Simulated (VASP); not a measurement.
```xyz
1
Lattice="-1.6218 1.5769 1.5753 1.6218 -1.5769 1.5753 1.6218 1.5769 -1.5753" Properties=species:S:1:pos:R:3 pbc="T T T"
W      0.0000     0.0000     0.0000
```

The base run (VASP): PBE GGA, plane waves, VASP's PBE PAW potentials (set 64). Numerical set-up: 400 eV cut-off, 15×15×15 Γ-centred mesh, first-order Methfessel-Paxton smearing of 0.10 eV, potentials W_sv.

One setting is varied; ΔE counts from the base run. The base run took about 60 core-seconds. Times come from single runs on busy shared machines, so they are rough: good to a factor of about 2.

Pressures at a finite cut-off, here 400 eV, hold a Pulay part, which wasn't tested here.

```tsv
setting	cost over the base run	electronic steps	ΔE (meV/atom)	pressure (GPa)
ISYM = 1	within a factor of 2	11	0.0	1.05
base run	reference	11	0.0	1.05
SYMPREC = 1E-3	within a factor of 2	11	0.0	1.05
ISYM = 0	about 3 times	11	0.0	1.05
ISYM = -1	about 5 times	11	0.0	1.05
```

Left out are runs that failed, have no time on record or changed the cell.

The compound is W in the bcc structure. The cell was not relaxed at this level, it is distorted from the ideal structure.
